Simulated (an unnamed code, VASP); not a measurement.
## W in two plane-wave programs

Aim: how closely do two programs agree when they are given the same cell, functional and k mesh? Of the first pair: The structure shown is the start of the unnamed-code relaxation below; VASP solves that cell, so the two are compared at the walk's first step.

Method: plane waves, with VASP 6.6.1 beside it; PBE, in the unnamed code.

### 1. The starting structure

The cell holds 3 atoms: 3 W. Cell: a = 2.741 Å, b = 2.741 Å, c = 32.752 Å, α = 90.0°, β = 90.0°, γ = 70.5°. Vacuum lies along c. The height across the vacuum is the one that the program set for its solve, not the one typed.

### 2. The unnamed code: relaxation, PBE

The unnamed code runs on its PAW soft_1 files.

The two programs are compared at the cell with which this relaxation starts, whose forces are those of its first step.

Contents of input.yaml:

```yaml
crystal:
  lattice:
    - [1.5825, 2.23799, 0.0]
    - [-1.5825, 2.23799, 0.0]
    - [0.0, 0.0, 17.47599]
  atoms:
    - { symbol: W, position: [0.0, 0.0, 0.371939] }
    - { symbol: W, position: [0.5, 0.5, 0.5] }
    - { symbol: W, position: [0.0, 0.0, 0.628061] }
  periodic: [true, true, false]
kpoints:
  mp_grid: { grid: [16, 16, 1] }
hamiltonian:
  xc: pbe
  pseudopotentials: { kind: paw, paw: { folder: soft_1 } }
scf:
  occupations: { method: gaussian, width: 0.1 }
output:
  forces: true
  stress: true
  eigenvalues: true
  write_density: true
  write_potential: true
  elf: true
  volumetric_format: npy
relax:
  adjacent_minimum: "off"
  f_tol: 0.005
  max_steps: 80
  cell: { stress_2d_tol: 0.02 }
```

The run is started by

```console
dft run input.yaml --threads 8 --pin off --max-ram 16384MiB --backend cpu --events-out ev --progress --plain --runs-dir out
```

Numbers of over 12 decimals in the logs are rounded to 6 here.

The program printed:

```text
Warning: crystal.periodic: the lattice vector that does not repeat stood 0.000° off the slab's normal, 17.476 Å along it as the deck builds it. The run solves the slab on a vector along the normal, 32.752 Å long, with every atom where it was (on the deck's vector they left 13.00 Å outside them, and the widest stretch free of ions among them is 2.24 Å). A fractional position that the run reports is one of the run's ce [...]
crystal.periodic: the lattice vector that does not repeat stood 0.000° off the slab's normal, 17.476 Å along it as the deck builds it. The run solves the slab on a vector along the normal, 32.752 Å long, with every atom where it was (on the deck's vector they left 13.00 Å outside them, and the widest stretch free of ions among them is 2.24 Å). A fractional position that the run reports is one of the run's cell, which [...]
Engine: dft, x86_64-unknown-linux-gnu
Pseudopotentials: kind: paw
Pseudopotential: W, paw, valence charge 14, recommended cutoff 420 eV (normal), soft_1/W.paw
Functional definition: PBE
  parameter kappa = 0.804
  parameter beta = 0.066725
  exchange = pbe_x(kappa = kappa, mu = beta*pi^2/3)
  correlation = pbe_c(beta = beta)
Crystal: 3 atoms, lattice volume = 231.990 Å³
Basis set: ecut = 420 eV, 4615 PW (Γ), exchange–correlation on 40×40×450 points (8 copies of the dense FFT grid, shifted against one another)
Bands: 26, of which v1, the nominal top of the filled ones, is band 21 counted from 1 (20 counted from 0)
Symmetry: 8 space group operations
Space group: Cmmm (ITA 65), of the structure as read, at distance tolerance 6.1e-5 Å
k-points: 73 of 256
Non-local potential: W, projectors of the file, l = 0: 3, l = 1: 2, l = 2: 2, l = 3: 1
PAW form: soft (Blöchl's): semilocal exchange-correlation on the pseudo side does not see the compensation charge
PAW one-centre angular grid: W, 590 points (default); XC on 64 Gauss nodes
Initial density: superposition of atomic densities (neutral atoms: chi_scale 0, normalization atom)
Initial wavefunctions: pseudopotential atomic-orbital guess
Functional: x = pbe(κ = 0.804, μ = 0.219515), c = pbe(β = 0.066725)
SCF iter   1: F=—  HF=-31156.142816 eV  |F-HF|=—  |Δ(HF+E_count)|=         —  Δρ=3.16e-2  dr2=7.80e0  ethr=3.10e-3  ⟨swp⟩=12.5  Hψ=14172  notcnv=0
preconditioner: auto → LDOS  [metal: Δε(μ)=0.018 eV  Ē_g=4.988 eV  σ=0.100 eV  W_gap=0.10  n_scr=20 (ndim 8)  ℏωp=10.3 eV  f_vac=0.718  D(μ)=3.34/eV (n_scr^D=16)  β→1.0]
SCF iter   2: F=—  HF=-31154.997061 eV  |F-HF|=—  |Δ(HF+E_count)|=    1.15e0  Δρ=1.71e-2  dr2=1.39e0  ethr=3.10e-3  ⟨swp⟩=4.8  Hψ=6263  notcnv=0  defer=33
SCF iter   3: F=—  HF=-31154.805068 eV  |F-HF|=—  |Δ(HF+E_count)|=   1.92e-1  Δρ=4.60e-3  dr2=1.47e-1  ethr=3.10e-3  ⟨swp⟩=4.1  Hψ=5119  notcnv=0  defer=33
SCF iter   4: F=—  HF=-31154.785799 eV  |F-HF|=—  |Δ(HF+E_count)|=   1.93e-2  Δρ=1.33e-3  dr2=7.53e-3  ethr=3.49e-4  ⟨swp⟩=3.8  Hψ=4432  notcnv=0  defer=33
[...]
SCF 5 converged in 4 iterations: F = -31154.858937 eV  dr2 = 2.21e-9
relax step   5: F+E_penalty+E_count = -31154.85893680 eV  Δ(F+E_penalty+E_count) = -1.600e-5 eV  max|allowed force component| = 1.017e-4 eV/Å  Δτ_max = 0.0001 Å  P = +0.002 N/m  Ω = 224.272 Å³  energy of the carried Pulay correction = +8.662e-4 eV  fix = [c, alpha, beta]  reactions: c -0.000 N/m  (4 SCF iters, dr2 threshold 6.74e-9 eV, accepted)
[...]
relax step   6: F+E_penalty+E_count = -31154.85812199 eV  Δ(F+E_penalty+E_count) = +8.148e-4 eV  max|allowed force component| = 5.311e-5 eV/Å  Δτ_max = 0.0000 Å  P = -0.003 N/m  Ω = 224.272 Å³  fix = [c, alpha, beta]  reactions: c -0.000 N/m  stress off target by 2.43e-2 N/m on what of the cell is left free  SCF on the basis re-selected at this cell (its energy is not comparable with the rows above)  (6 SCF iters)
[...]
relax step   7: F+E_penalty+E_count = -31154.85812366 eV  Δ(F+E_penalty+E_count) = -1.674e-6 eV  max|allowed force component| = 1.311e-5 eV/Å  Δτ_max = 0.0000 Å  P = +0.000 N/m  Ω = 224.269 Å³  energy of the carried Pulay correction = +3.622e-7 eV  fix = [c, alpha, beta]  reactions: c +0.000 N/m  (4 SCF iters, dr2 threshold 7.05e-10 eV, accepted)
[...]
relax step   8: F+E_penalty+E_count = -31154.85812297 eV  Δ(F+E_penalty+E_count) = +6.990e-7 eV  max|allowed force component| = 1.574e-5 eV/Å  Δτ_max = 0.0000 Å  P = +0.000 N/m  Ω = 224.269 Å³  fix = [c, alpha, beta]  reactions: c +0.000 N/m  stress off target by 6.65e-4 N/m on what of the cell is left free  SCF on the basis re-selected at this cell (its energy is not comparable with the rows above)  (5 SCF iters)
basis re-selected at this cell: Δ(F+E_penalty+E_count) = +6.990e-7 eV, ΔP = -0.000 N/m vs the last step (what re-selecting the basis moved, of the pressure what is left beyond the Pulay correction that the steps carried, after the strain that the cell walked since its last selection, with what the two solves' SCF thresholds leave and, on support functions, any second-order correction that the steps lacked; it is no m [...]
SCF converged after 5 iterations
Free energy (F): -31154.858123 eV
Harris-Foulkes:  -31154.858123 eV  (|F-HF|=3.64e-12)
Internal energy: -31154.842175 eV  (E = F + TS)
E sigma→0 (E₀):  -31154.850149 eV
Entropy (-TS):   -0.015948 eV (-5.316 meV/atom)
Fermi energy:    -4.912409 eV
--- Per-component energies (eV) ---
  E_band       = -1388.909161
  E_kinetic    = 1262.896356
  E_local      = -142070.696527  (includes V_loc(G=0)·N_el)
  E_nonlocal   = -74.926777
  E_hartree    = 70335.898689
  E_xc         = -800.262020
  E_vxc        = -690.172143  (∫ρ·V_xc dr)
  E_paw        = -25733.722914  (= ΣΔE_a)
  E_vpaw       = -487.807517  (= ΣTr[D̂ρ^β])
  E_aug_tail   = 0.000443  (compensation charges beyond the density's cutoff)
  E_ewald      = 65925.970576
  E_smearing   = -0.015948  (= −TS)
  E_closure    = -0.000000  (closes the sum)
  Σ components = -31154.858123   (vs F -31154.858123, Δ=0.00e0)
--- Forces (eV/Å), atoms counted from 1 ---
  atom   1  W      0.00000000    -0.00000000    -0.00001574
  atom   2  W      0.00000000     0.00000000     0.00000000
  atom   3  W     -0.00000000     0.00000000     0.00001574
  max |Σ_I F_I| component: 0.00e0 eV/Å
--- 2D stress c σ (N/m, compression-positive) ---
        0.000036      -0.000000       0.000000
       -0.000000       0.000665      -0.000000
        0.000000      -0.000000       0.000000
  P = ½ c Tr σ = 0.0004 N/m
--- Band table (eV; the first three rows and the last of 73) ---
  k-point 0: bands = [... 17 lower, -6.6017, -6.3455, -6.2920, -5.6476, -5.0674, -4.3897, -3.2347, -2.9420, ... 1 higher]
  k-point 1: bands = [... 17 lower, -6.7041, -6.3849, -6.2126, -5.7510, -5.0009, -4.5843, -3.2795, -3.0361, ... 1 higher]
  k-point 2: bands = [... 17 lower, -6.9007, -6.5840, -6.1732, -5.6985, -5.2485, -4.5909, -3.3052, -3.1601, ... 1 higher]
  k-point 72: bands = [... 17 lower, -7.3882, -4.7470, -4.6968, -4.1849, -3.7465, -2.4972, -1.5936, -1.4081, ... 1 higher]
--- Relaxed structure (6 steps of the walk, 5 accepted, 2 SCFs on fresh bases) ---
  F+E_penalty+E_count = -31154.85812297 eV   max|allowed force component| = 1.574e-5 eV/Å   (the final SCF, on the basis selected at the relaxed cell)
  cell:  # Å, volume = 224.2688 Å³
    - [1.539842, 2.223440, 0]
    - [-1.539842, 2.223440, 0]
    - [0, 0, 32.751971]
  atoms:
    - { symbol: W, position: [0, 0, 0.198601] }
    - { symbol: W, position: [0.500000, 0.500000, 0.266793] }
    - { symbol: W, position: [0, 0, 0.334985] }
```

Run time: 29 s. Hardware: 8 threads of AMD EPYC 7B13 (Zen 3), shared host; peak memory 0.93 GiB.

### 3. VASP: single point, PBE, start cell, pair 1

The same cell, functional, mesh and smearing now go to VASP, with its own data sets.

Lines of VASP's logs that name or quote its potential files are left out.

Contents of INCAR:

```
SYSTEM = W
PREC = Accurate
ENCUT = 520
EDIFF = 1E-06
NELM = 120
ISMEAR = 0
SIGMA = 0.1
LREAL = .FALSE.
ALGO = Normal
GGA = PE
NBANDS = 15
LASPH = .TRUE.
LORBIT = 11
LWAVE = .FALSE.
LCHARG = .FALSE.
ISIF = 2
LDIPOL = .TRUE.
IDIPOL = 3
DIPOL = 0.5 0.5 0.267
LVHAR = .TRUE.
GGA_COMPAT = .FALSE.
NELMDL = -8
KPAR = 2
```

Contents of POSCAR:

```
W
1.0
    1.5825000000      2.2379900000      0.0000000000
   -1.5825000000      2.2379900000      0.0000000000
    0.0000000000      0.0000000000     32.7519710000
W
3
Direct
    0.0000000000      0.0000000000      0.1984613995
    0.5000000000      0.5000000000      0.2667929512
    0.0000000000      0.0000000000      0.3351245029
```

Contents of KPOINTS:

```
Automatic mesh
0
Gamma
16 16 1
0 0 0
```

The projector-augmented-wave data sets are W (PBE family, release 64).

The run is started by

```console
mpirun -np 2 vasp_std
```

The program printed:

```text
[banner, memory and clock lines left out]
running    2 mpi-ranks, on    1 nodes
 distrk:  each k-point on    1 cores,    2 groups
 distr:  one band on    1 cores,    1 groups

 POSCAR found type information on POSCAR W
 POSCAR found :  1 types and       3 ions
 LDA part: xc-table for (Slater+PW92), standard interpolation
 POSCAR, INCAR and KPOINTS ok, starting setup
 FFT: planning ... GRIDC
 FFT: planning ... GRID_SOFT
 FFT: planning ... GRID
 WAVECAR not read
 entering main loop
       N       E                     dE             d eps       ncg     rms          rms(c)
DAV:   1     0.945388509829E+02    0.94539E+02   -0.58091E+03  2190   0.864E+02
DAV:   2    -0.266997417751E+02   -0.12124E+03   -0.11381E+03  3871   0.165E+02
DAV:   3    -0.381064512190E+02   -0.11407E+02   -0.11132E+02  3009   0.584E+01
DAV:   4    -0.383968697676E+02   -0.29042E+00   -0.28751E+00  3393   0.104E+01
DAV:   5    -0.384054412087E+02   -0.85714E-02   -0.85548E-02  3049   0.150E+00
DAV:   6    -0.384056240954E+02   -0.18289E-03   -0.18281E-03  3519   0.210E-01
DAV:   7    -0.384056300373E+02   -0.59419E-05   -0.59410E-05  3193   0.270E-02
DAV:   8    -0.384056301292E+02   -0.91863E-07   -0.91836E-07  2738   0.317E-03    0.304E+01
DAV:   9    -0.367271713678E+02    0.16785E+01   -0.36173E+00  3208   0.109E+01    0.156E+01
DAV:  10    -0.375918909369E+02   -0.86472E+00   -0.10746E+01  3586   0.198E+01    0.786E+00
DAV:  11    -0.360172221559E+02    0.15747E+01   -0.73294E+00  3693   0.163E+01    0.100E+00
DAV:  12    -0.360479980641E+02   -0.30776E-01   -0.38905E-01  2820   0.347E+00    0.603E-01
DAV:  13    -0.360438739636E+02    0.41241E-02   -0.23222E-02  3308   0.922E-01    0.528E-01
DAV:  14    -0.360457601968E+02   -0.18862E-02   -0.16417E-02  3531   0.719E-01    0.458E-01
[...]
DAV:  20    -0.360420447594E+02   -0.58389E-04   -0.28985E-05  3642   0.322E-02    0.925E-03
DAV:  21    -0.360421089777E+02   -0.64218E-04   -0.61497E-06  2678   0.145E-02    0.324E-03
DAV:  22    -0.360421392038E+02   -0.30226E-04   -0.18717E-06  2255   0.630E-03    0.169E-03
DAV:  23    -0.360421522245E+02   -0.13021E-04   -0.86447E-07  1941   0.459E-03    0.996E-04
DAV:  24    -0.360421588609E+02   -0.66364E-05   -0.23024E-07  1480   0.296E-03    0.134E-03
DAV:  25    -0.360421613083E+02   -0.24474E-05   -0.65176E-08  1347   0.160E-03    0.538E-04
DAV:  26    -0.360421631661E+02   -0.18578E-05   -0.10082E-07  1382   0.166E-03    0.107E-03
DAV:  27    -0.360421634864E+02   -0.32032E-06   -0.43396E-08  1242   0.218E-03
   1 F= -.36042163E+02 E0= -.36033821E+02  d E =-.166849E-01
```

From OUTCAR (step 3):

```text
ion  position               nearest neighbor table
   1  0.000  0.000  0.198-   2 2.74   2 2.74   2 3.16   2 3.16
   2  0.500  0.500  0.267-   3 2.74   3 2.74   1 2.74   1 2.74   3 3.16   3 3.16   1 3.16   1 3.16

  LATTYP: Found a base centered orthorhombic cell.
 ALAT       =     3.1650000000
 B/A-ratio  =     1.4142116904
 C/A-ratio  =    10.3481740916

 Subroutine GETGRP returns: Found  8 space group operations
 (whereof  4 operations were pure point group operations)

The static configuration has the point symmetry C_2v.
 The point group associated with its full space group is D_2h.

 Found     73 irreducible k-points:

   k-points           NKPTS =     73   k-points in BZ     NKDIM =     73   number of bands    NBANDS=     15

   dimension x,y,z NGX =    20 NGY =   20 NGZ =  250
   dimension x,y,z NGXF=    40 NGYF=   40 NGZF=  500

   ENCUT  =  520.0 eV  38.22 Ry    6.18 a.u.   5.10  5.10 60.90*2*pi/ulx,y,z

   NELECT =      18.0000    total number of electrons

 k-points in reciprocal lattice and weights: Automatic mesh
   0.00000000  0.00000000  0.00000000       0.004
   0.06250000  0.00000000  0.00000000       0.016
   0.12500000  0.00000000  0.00000000       0.016
   0.18750000  0.00000000  0.00000000       0.016
   0.25000000  0.00000000  0.00000000       0.016
   0.31250000  0.00000000  0.00000000       0.016
   0.37500000  0.00000000  0.00000000       0.016
   0.43750000  0.00000000  0.00000000       0.016
   0.50000000  0.00000000  0.00000000       0.008
[...]
-0.43750000  0.43750000  0.00000000       0.008
   0.50000000  0.50000000  0.00000000       0.004

 dipolmoment           0.000000      0.000000      0.000001 electrons x Angstroem

 average (electrostatic) potential at core
       1 -47.8775       2 -48.0146       3 -47.8775

 E-fermi :  -2.2721

 k-point     1 :       0.0000    0.0000    0.0000
  band No.  band energies     occupation
    ...
      6      -3.8152      2.00000
      7      -3.6599      2.00000
      8      -3.4581      2.00000
      9      -2.9204      2.00000
     10      -2.5360      1.99981
     11      -1.6657      0.00000
     12      -0.4575      0.00000
     13      -0.1564      0.00000
     14      -0.1542      0.00000
     15       0.1476      0.00000

 k-point     2 :       0.0625    0.0000    0.0000
  band No.  band energies     occupation
    ...
      6      -3.9206      2.00000
      7      -3.6564      2.00000
      8      -3.4183      2.00000
      9      -3.0254      2.00000
     10      -2.4529      1.98943
     11      -1.8652      0.00000
     12      -0.5217      0.00000
     13      -0.3043      0.00000
     14      -0.1377      0.00000
     15       0.1896      0.00000

 k-point     3 :       0.1250    0.0000    0.0000
  band No.  band energies     occupation
    ...
      6      -4.1609      2.00000
      7      -3.7901      2.00000
      8      -3.4474      2.00000
      9      -2.9623      2.00000
     10      -2.5691      1.99997
     11      -1.9795      0.00003
     12      -0.5996      0.00000
     13      -0.5082      0.00000
     14      -0.1534      0.00000
     15       0.1399      0.00000

  Total       -5.3011456     -4.1678654     -2.5800274      0.0000000      0.0000000      0.0000000
  in kB      -36.6109517    -28.7842538    -17.8182729      0.0000000      0.0000000      0.0000000
  external PRESSURE =     -27.7378261 kB  Pullay stress =       0.0000000 kB

  energy-cutoff  :      520.00
  volume of cell :      231.99
      direct lattice vectors                 reciprocal lattice vectors
     1.582500000  2.237990000  0.000000000     0.315955766  0.223414761  0.000000000
    -1.582500000  2.237990000  0.000000000    -0.315955766  0.223414761  0.000000000
     0.000000000  0.000000000 32.751971000     0.000000000  0.000000000  0.030532514

 POSITION                                       TOTAL-FORCE (eV/Angst)
 -----------------------------------------------------------------------------------
      0.00000      0.00000      6.50000         0.000000      0.000000      0.570800
      0.00000      2.23799      8.73800         0.000000     -0.000000      0.000000
      0.00000      0.00000     10.97599         0.000000     -0.000000     -0.570800
 -----------------------------------------------------------------------------------
    total drift:                               -0.000000     -0.000000      0.000018

  FREE ENERGIE OF THE ION-ELECTRON SYSTEM (eV)
  ---------------------------------------------------
  free  energy   TOTEN  =       -36.0421634864 eV

  energy  without entropy=      -36.0254785639  energy(sigma->0) =      -36.03382103

 vacuum level on the upper side and lower side of the slab         2.647         2.647

 total charge
# of ion       s       p       d       tot
------------------------------------------
    1        0.670   0.533   4.026   5.230
    2        0.675   0.693   4.169   5.536
    3        0.670   0.533   4.026   5.230
--------------------------------------------------
tot          2.016   1.759  12.221  15.997

[... 3 further parts left out ...]
```

The data set W keeps the semicore shell frozen, which is cheaper and a little less accurate.

### 4. Side by side

Known differences besides the potentials themselves: the unnamed code cuts the interaction across the vacuum, VASP repeats the sheet with a dipole correction (LDIPOL); the data sets hold 42 valence electrons in the unnamed code (on its PAW soft_1 files) and 18 in VASP; the cutoff is 420 eV in the unnamed code and 520 eV in VASP. Total energies have different zeros and are not compared.

Forces (eV/Å; atoms numbered as in POSCAR):

```
atom       unnamed x, y, z          VASP x, y, z
  W1   0.000, 0.000, 0.398   0.000, 0.000, 0.571
  W2   0.000, 0.000, 0.000   0.000, 0.000, 0.000
  W3  0.000, 0.000, -0.398  0.000, 0.000, -0.571
```

The forces differ by 82 meV/Å r.m.s., which is 30.3 % of the r.m.s. force of 0.269 eV/Å (both taken over all components). Where the cell holds vacuum, a pressure given here is an average over it and none of the material.

### 5. Other set-ups

Further runs change the set-up of one program: the unnamed code's method, potentials or start, or VASP's data sets, cutoff or form of LDA. The table gives that difference for each run.

```
                                                run  r.m.s. force difference (meV/Å)
                                           as above                               82
VASP with the data sets W_sv and a cutoff of 400 eV                               12
```

### 6. The unnamed code: relaxation, PBE

This run makes the geometry at which the two programs are then compared.

The structure compared here is the end of the unnamed-code relaxation.

This is the run of step 2 again, met here at its other cell.

### 7. VASP: single point, PBE, relaxed cell, pair 2

The same cell, functional, mesh and smearing now go to VASP, with its own data sets.

INCAR is that of step 3.

Contents of POSCAR:

```
W
1.0
    1.5398418173      2.2234398456      0.0000000000
   -1.5398418173      2.2234398456      0.0000000000
    0.0000000000      0.0000000000     32.7519710216
W
3
Direct
    0.0000000000      0.0000000000      0.1986009577
    0.5000000000      0.5000000000      0.2667929510
    0.0000000000      0.0000000000      0.3349849443
```

KPOINTS is that of step 3.

The run is started by

```console
mpirun -np 2 vasp_std
```

The program printed:

```text
[... set-up lines as in an earlier step ...]
 entering main loop
       N       E                     dE             d eps       ncg     rms          rms(c)
DAV:   1     0.973914863084E+02    0.97391E+02   -0.58340E+03  2190   0.865E+02
DAV:   2    -0.271968749836E+02   -0.12459E+03   -0.11659E+03  3752   0.171E+02
DAV:   3    -0.381381200332E+02   -0.10941E+02   -0.10681E+02  3044   0.590E+01
DAV:   4    -0.384251903504E+02   -0.28707E+00   -0.28353E+00  3306   0.102E+01
[...]
DAV:  25    -0.361500057409E+02   -0.39713E-05   -0.11516E-07  1431   0.129E-03    0.118E-03
DAV:  26    -0.361500071011E+02   -0.13602E-05   -0.59061E-08  1277   0.165E-03    0.144E-03
DAV:  27    -0.361500077797E+02   -0.67861E-06   -0.22559E-08  1256   0.145E-03
   1 F= -.36150008E+02 E0= -.36142131E+02  d E =-.157545E-01
```

From OUTCAR (step 7):

```text
  Total       -1.0129248     -1.1311793     -0.8132601      0.0000000      0.0000000      0.0000000
  in kB       -7.2363380     -8.0811485     -5.8099327      0.0000000      0.0000000      0.0000000
  external PRESSURE =      -7.0424731 kB  Pullay stress =       0.0000000 kB

 POSITION                                       TOTAL-FORCE (eV/Angst)
 -----------------------------------------------------------------------------------
      0.00000      0.00000      6.50457         0.000000     -0.000000      0.176838
      0.00000      2.22344      8.73799         0.000000      0.000000      0.000000
      0.00000      0.00000     10.97142         0.000000     -0.000000     -0.176838
 -----------------------------------------------------------------------------------
    total drift:                                0.000000     -0.000000      0.000024

  FREE ENERGIE OF THE ION-ELECTRON SYSTEM (eV)
  ---------------------------------------------------
  free  energy   TOTEN  =       -36.1500077797 eV

  energy  without entropy=      -36.1342533044  energy(sigma->0) =      -36.14213054

[... 1 part as in an earlier step ...]

[... 2 further parts left out ...]
[key lines of the parts left out:]
E-fermi :  -2.1960
```

The run ends at a pressure of -0.70 GPa, with forces up to 0.18 eV/Å.

[end of part 1 of 2]

[Lines on the potential files, build, host, timing and source positions are cut from VASP's logs without a mark.]

[Logs are printed without paths, hosts, clocks, repeated set-up lines and the standing remarks that a program may print on its own settings, such as how far it seeks lower states.]

[Hosts, paths, dates, database ids (printed as entryN), source tags and the programs' standing remarks are cut or masked in the printed files.]

[VASP runs that did not converge can be left out without a line of their own.]
